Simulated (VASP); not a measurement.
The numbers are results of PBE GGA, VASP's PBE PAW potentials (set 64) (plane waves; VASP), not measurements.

VASP input:

File POSCAR:
```
Ga35N36
1
    4.8683178927    -8.4321738171     0.0000000000
    4.8683178927     8.4321738171     0.0000000000
    0.0000000000     0.0000000000    10.5562839806
Ga N
35 36
Direct
  0.2221003620   0.1112290304   0.2501364474
  0.1104905748   0.2214420867   0.9996860820
  0.2217344638   0.1103132679   0.7505333548
  0.1122110940   0.2213727580   0.5016526310
  0.2226418086   0.4446480888   0.2491065726
  0.1104825370   0.5554493829   0.9996316827
  0.2184285646   0.4423733627   0.7496209337
  0.1122716812   0.5575282339   0.5016405912
  0.2220573034   0.7774029055   0.2500719405
  0.1110164621   0.8887785780   0.0007094249
  0.2217792645   0.7776802025   0.7505399521
  0.1107707147   0.8886758581   0.4995363884
  0.5549128480   0.1107791341   0.2504437223
  0.4441559804   0.2214334288   0.9996960382
  0.5555430912   0.1109342032   0.7500570394
  0.4420496581   0.2213782408   0.5016924224
  0.5547918850   0.4446674369   0.2491405627
  0.4443044115   0.5553872720   0.9984551710
  0.5570566445   0.4423614575   0.7496370789
  0.5549085356   0.7769951752   0.2489886552
  0.4441622027   0.8891511982   0.9996205196
  0.5571409670   0.7811189974   0.7496732410
  0.4420058936   0.8870775860   0.5015901720
  0.8888185994   0.1107645397   0.2505230756
  0.7777345805   0.2221705997   0.0006261243
  0.8884396721   0.1109138435   0.7500301689
  0.7774353583   0.2220142939   0.4994470607
  0.8887877002   0.4447124370   0.2504902218
  0.7781723258   0.5555736533   0.9996795860
  0.8884271507   0.4437478419   0.7500101602
  0.7779618011   0.5574533018   0.5015988709
  0.8882303637   0.7774673434   0.2500797852
  0.7781949063   0.8891748071   0.9996324518
  0.8891004201   0.7776822627   0.7505708603
  0.7780274154   0.8871670819   0.5016215142
  0.2216761366   0.1104290339   0.4381769988
  0.1107598863   0.2215822983   0.1872024009
  0.2218301456   0.1104892473   0.9380771929
  0.1104046437   0.2209305066   0.6888150107
  0.2001796523   0.4333779534   0.4326814024
  0.1107228725   0.5557404526   0.1871528590
  0.2208317176   0.4436112392   0.9388211038
  0.1103855433   0.5557256580   0.6888014036
  0.2216560322   0.7777892909   0.4381102566
  0.1108165446   0.8886873788   0.1884497719
  0.2218297530   0.7777591927   0.9380564079
  0.1108489045   0.8885158211   0.6877902644
  0.5547051933   0.1105841371   0.4384514200
  0.4437848272   0.2216307104   0.1871947540
  0.5557714335   0.1111091178   0.9378160423
  0.4436467114   0.2209694636   0.6888428899
  0.5658755816   0.4334691320   0.4327162719
  0.4441163467   0.5554530350   0.1872475358
  0.5559380286   0.4436114946   0.9388872205
  0.4442322194   0.5553308219   0.7121999607
  0.5660418060   0.7991460100   0.4325785332
  0.4437381792   0.8888198951   0.1870871584
  0.5560430204   0.7788148563   0.9388068747
  0.4436773406   0.8890136542   0.6887710930
  0.8887917998   0.1106453352   0.4384686870
  0.7775724621   0.2221208302   0.1885988526
  0.8885632185   0.1110999962   0.9377914444
  0.7774745347   0.2218693880   0.6875927054
  0.8887789344   0.4447638072   0.4384941845
  0.7778678586   0.5557811177   0.1872177891
  0.8885300853   0.4439864746   0.9377923168
  0.7784273768   0.5557422491   0.6887903945
  0.8890144481   0.7778365266   0.4381486703
  0.7779858889   0.8888283654   0.1871381104
  0.8891696777   0.7778106471   0.9380812919
  0.7785099531   0.8890329703   0.6887652221
```

### KPOINTS
```
Regular mesh
0
gamma
 1 1 1
```

### INCAR
```
! general
SYSTEM      =  Ga35N36
PREC        =  Normal
ENCUT       =  400
LREAL       =  Auto
LASPH       =  .TRUE.
ISYM        =  0
NELECT      =  283.0

! electronic loop
EDIFF       =  1E-6
NELM        =  100
NELMIN      =  4
ALGO        =  Fast
LMAXMIX     =  4

! smearing
ISMEAR      =  0
SIGMA       =  0.05

! functional
GGA         =  PE

! spin
ISPIN       =  2
MAGMOM      =  71*0.0423
NUPDOWN     =  3

! output
LWAVE       =  .TRUE.
LCHARG      =  .FALSE.
LORBIT      =  11

! other
LHYPERFINE  =  .TRUE.
```

POTCAR, in this order: Ga N (PBE.64 set). Program: vasp_gam. Read from the step before: WAVECAR.

What VASP printed:

File OUTCAR:
```
 ion  position               nearest neighbor table
   1  0.222  0.111  0.250-  49 1.98  37 1.98  36 1.99  45 1.99  10 3.23  12 3.23   2 3.24  16 3.24
                             4 3.24  14 3.24  13 3.24  24 3.24  17 3.24   5 3.24   9 3.25  32 3.25
   2  0.110  0.221  1.000-  37 1.98  42 1.98  62 1.98  38 1.98   3 3.23   7 3.23  26 3.23  33 3.24
                             5 3.24   1 3.24  24 3.24  10 3.24  25 3.24  14 3.25  18 3.25   6 3.25
   3  0.222  0.110  0.751-  38 1.98  51 1.98  39 1.98  47 1.98  16 3.22   4 3.22   2 3.23  14 3.23
                            10 3.23  34 3.24  11 3.24  12 3.24  15 3.25  26 3.25  19 3.25   7 3.25
   4  0.112  0.221  0.502-  40 1.94  36 1.98  39 1.98  60 2.00  16 3.21   7 3.21   3 3.22  26 3.23
                            12 3.23   1 3.24  24 3.25  35 3.25  27 3.26   5 3.26   8 3.27
   5  0.223  0.445  0.249-  40 1.95  53 1.98  41 1.99  37 1.99  17 3.23  20 3.24   6 3.24   2 3.24
                            18 3.24   9 3.24   1 3.24  24 3.25  28 3.25   8 3.26   4 3.26
   6  0.110  0.555  1.000-  41 1.98  42 1.98  66 1.98  46 1.98  11 3.23   7 3.23  30 3.23   5 3.24
                            29 3.24   9 3.24  28 3.24  25 3.24  10 3.24  21 3.25  18 3.25   2 3.25
   7  0.218  0.442  0.750-  55 1.94  43 1.97  39 1.97  42 2.00   4 3.21   8 3.22  30 3.22  26 3.22
                             6 3.23   2 3.23  18 3.24  11 3.25   3 3.25  19 3.30  22 3.30
   8  0.112  0.558  0.502-  40 1.94  44 1.97  43 1.98  64 2.00  23 3.21   7 3.22  11 3.22  30 3.23
                            12 3.23   9 3.24  28 3.25  31 3.25   5 3.26  27 3.26   4 3.27
   9  0.222  0.777  0.250-  41 1.98  57 1.98  44 1.98  45 1.99  10 3.23  12 3.23  23 3.24   8 3.24
                             6 3.24  21 3.24  28 3.24   5 3.24  20 3.24  13 3.24   1 3.25  32 3.25
  10  0.111  0.889  0.001-  45 1.98  38 1.98  46 1.98  70 1.98   9 3.23   1 3.23  32 3.23   3 3.23
                            11 3.24  34 3.24  14 3.24   2 3.24  21 3.24  33 3.24  29 3.24   6 3.24
  11  0.222  0.778  0.751-  46 1.98  59 1.98  43 1.98  47 1.98   8 3.22  23 3.22   6 3.23  21 3.23
                            10 3.24   3 3.24  34 3.24  12 3.24  15 3.25  30 3.25   7 3.25  22 3.25
  12  0.111  0.889  0.500-  36 1.98  68 1.98  44 1.98  47 1.99   8 3.23   4 3.23  35 3.23  16 3.23
                            31 3.23  23 3.23   1 3.23  32 3.23   9 3.23   3 3.24  34 3.24  11 3.24
...
```

File OSZICAR:
```
       N       E                     dE             d eps       ncg     rms          rms(c)
DAV:   1    -0.428565809471E+03   -0.42857E+03   -0.39885E-06   708   0.502E-03    0.193E-03
RMM:   2    -0.428565809387E+03    0.83646E-07   -0.76789E-07   412   0.198E-03    0.116E-03
RMM:   3    -0.428565809365E+03    0.22234E-07   -0.11419E-07   345   0.784E-04    0.583E-04
RMM:   4    -0.428565809357E+03    0.72450E-08   -0.66773E-08   249   0.576E-04
   1 F= -.42856581E+03 E0= -.42853300E+03  d E =-.656107E-01  mag=     3.0000
```

### OUTCAR
```
------------------------ aborting loop because EDIFF is reached ----------------------------------------
  FORCE on cell =-STRESS in cart. coord.  units (eV):
  Direction    XX          YY          ZZ          XY          YZ          ZX
  --------------------------------------------------------------------------------------
  Total      -23.9233034    -23.6144127    -28.0233170     -0.0253348     -0.0275398     -0.0492483
  in kB      -44.2254428    -43.6544168    -51.8048693     -0.0468348     -0.0509110     -0.0910421
  external PRESSURE =     -46.5615763 kB  Pullay stress =       0.0000000 kB
  volume of cell :      866.68
      direct lattice vectors                 reciprocal lattice vectors
     4.868317893 -8.432173817  0.000000000     0.102704879 -0.059296690  0.000000000
     4.868317893  8.432173817  0.000000000     0.102704879  0.059296690  0.000000000
     0.000000000  0.000000000 10.556283981     0.000000000  0.000000000  0.094730305
 POSITION                                       TOTAL-FORCE (eV/Angst)
 -----------------------------------------------------------------------------------
      1.62275     -0.93489      2.64051         0.000299      0.000895     -0.000357
      1.61595      0.93556     10.55297        -0.007833      0.001005      0.002736
      1.61651     -0.93952      7.92284        -0.003682      0.006988     -0.005912
      1.62399      0.92047      5.29559        -0.002540     -0.019457     -0.004750
      3.24858      1.87200      2.62964        -0.001614     -0.001620      0.008949
      3.24197      3.75204     10.55240        -0.001970      0.001885      0.020520
      3.21699      1.88834      7.91321        -0.004263     -0.002713     -0.010596
      3.26080      3.75448      5.29546        -0.018172     -0.008931      0.002697
      4.86569      4.68277      2.63983         0.000244     -0.002721     -0.000785
      4.86732      6.55823      0.00749         0.004307     -0.011752     -0.000137
      4.86569      4.68745      7.92291         0.000381      0.007671      0.001575
      4.86562      6.55943      5.27325         0.001415      0.000109      0.020094
      3.24080     -3.74501      2.64376         0.003136      0.003309      0.000761
      3.24030     -1.87804     10.55308        -0.001755     -0.002098     -0.000553
      3.24462     -3.74902      7.91782         0.003432      0.005013     -0.003399
      3.22978     -1.86074      5.29601        -0.000848      0.000664     -0.005699
      4.86569     -0.92859      2.63000        -0.004108     -0.001516      0.000569
      4.86682      0.93667     10.53998        -0.002217     -0.003044      0.000674
      4.86549     -0.96713      7.91338         0.004610      0.000912     -0.003385
      6.48413      1.87267      2.62839        -0.001192     -0.002482      0.005623
      6.49099      3.75222     10.55228         0.003021      0.000026      0.004417
      6.51507      1.88862      7.91376         0.007797     -0.009464     -0.016465
      6.47040      3.75292      5.29493         0.000799     -0.001594      0.002065
      4.86629     -6.56069      2.64459         0.004102      0.000049     -0.010309
      4.86786     -4.68461      0.00661         0.008122      0.002925     -0.000988
      4.86517     -6.55623      7.91753         0.000203     -0.002502     -0.004032
      4.86564     -4.68341      5.27231         0.001570     -0.002059      0.023632
      6.49190     -3.74452      2.64425         0.000082     -0.000090      0.003379
      6.49310     -1.87699     10.55290         0.001399     -0.007146     -0.003084
      6.48545     -3.74961      7.91732         0.001025      0.001596     -0.003299
      6.50123     -1.85937      5.29502         0.005709     -0.001856     -0.001107
      8.10915     -0.93397      2.63991        -0.003868     -0.002080     -0.000647
      8.11729      0.93580     10.55240         0.006355      0.002270     -0.008241
      8.11443     -0.93950      7.92324         0.002361      0.005694     -0.005624
      8.10670      0.92028      5.29526        -0.005802      0.007805     -0.001045
      1.61679     -0.93805      4.62552         0.001330      0.004453     -0.001157
      1.61795      0.93447      1.97616         0.002324     -0.002733      0.001075
      1.61784     -0.93885      9.90261         0.002268     -0.000248      0.002048
      1.61304      0.93197      7.27133         0.001907      0.004011     -0.000137
      3.08436      1.96637      4.56751         0.007908      0.000570      0.000821
      3.24456      3.75247      1.97564         0.001453     -0.000792      0.001615
      3.23472      1.87852      9.91046        -0.000218      0.001265     -0.003887
      3.24284      3.75519      7.27118         0.002576      0.003206      0.001409
      4.86562      4.68941      4.62482         0.002013     -0.000284     -0.001712
      4.86590      6.55914      1.98933         0.000116      0.002438     -0.006546
      4.86632      4.68769      9.90239         0.001836      0.001729      0.005211
      4.86523      6.55742      7.26051         0.004699      0.005180     -0.005261
      3.23884     -3.74491      4.62842         0.000293      0.002370     -0.001782
      3.23945     -1.87324      1.97608        -0.003220     -0.000070      0.003019
      3.24659     -3.74947      9.89985         0.001629      0.000267     -0.001612
      3.23556     -1.87765      7.27162        -0.001196      0.000232     -0.001299
      4.86513     -1.11647      4.56788        -0.001116     -0.001071      0.004036
      4.86622      0.93881      1.97664        -0.000021     -0.003884     -0.000436
      4.86612     -0.94716      9.91116         0.003596     -0.000314     -0.011924
      4.86619      0.93680      7.51819        -0.003660     -0.000341      0.003621
      6.64617      1.96558      4.56642        -0.004646     -0.001345      0.004440
      6.48732      3.75301      1.97495        -0.000064     -0.000624      0.008177
      6.49851      1.87845      9.91031        -0.003865      0.004482      0.000595
      6.48796      3.75515      7.27086        -0.000340      0.002473      0.001029
      4.86558     -6.56147      4.62860        -0.001652      0.000672      0.000612
      4.86682     -4.68366      1.99090        -0.006327      0.000611      0.000443
      4.86668     -6.55571      9.89959        -0.000855      0.006537     -0.001810
      4.86512     -4.68496      7.25842        -0.000812      0.002828     -0.005460
      6.49211     -3.74401      4.62887         0.000785      0.000360     -0.004004
      6.49263     -1.87267      1.97632         0.000058     -0.002588     -0.000377
      6.48711     -3.74847      9.89960        -0.004742     -0.003247     -0.003509
      6.49516     -1.87772      7.27107         0.003954     -0.000330      0.000376
      8.11476     -0.93747      4.62522        -0.003412     -0.002483     -0.005760
      8.11458      0.93464      1.97548        -0.001553      0.005256      0.002218
      8.11539     -0.93900      9.90265         0.001730      0.005038      0.004168
      8.11813      0.93195      7.27080        -0.003283      0.000684      0.004484
 -----------------------------------------------------------------------------------
    total drift:                                0.057674     -0.038555     -0.203665
  FREE ENERGIE OF THE ION-ELECTRON SYSTEM (eV)
  ---------------------------------------------------
  free  energy   TOTEN  =      -428.5658093574 eV

  energy  without entropy=     -428.5001987027  energy(sigma->0) =     -428.53300403

 total charge

# of ion       s       p       d       tot
------------------------------------------
    1        0.983   1.333   0.349   2.666
    2        0.986   1.342   0.353   2.681
    3        0.984   1.342   0.354   2.680
    4        0.991   1.364   0.360   2.715
    5        0.985   1.348   0.354   2.687
    6        0.986   1.342   0.353   2.681
    7        0.986   1.363   0.361   2.709
    8        0.991   1.364   0.360   2.715
    9        0.983   1.334   0.349   2.666
   10        0.984   1.338   0.352   2.674
   11        0.984   1.342   0.354   2.681
   12        0.987   1.344   0.355   2.685
   13        0.982   1.325   0.346   2.653
...
```
(Selected blocks of OUTCAR.)

At this cut-off the stress carries a Pulay error, which pulls relaxed volumes low. The cell is charged, with a uniform compensating background.  The supercell is sampled at Γ alone, which is coarse: total energies, pressure and levels can be off, energies of defects by several tenths of an eV.

The cell is a supercell with a defect, built from GaN (wurtzite): vac_Ga, charge +2. The total moment was held at 3 μB (NUPDOWN), so the run doesn't show that this spin is the lowest. The free energy lies 0.066 eV below the energy without entropy: the smearing leaves several levels partly filled, so this isn't a clean +2 state with whole holes in single defect levels.
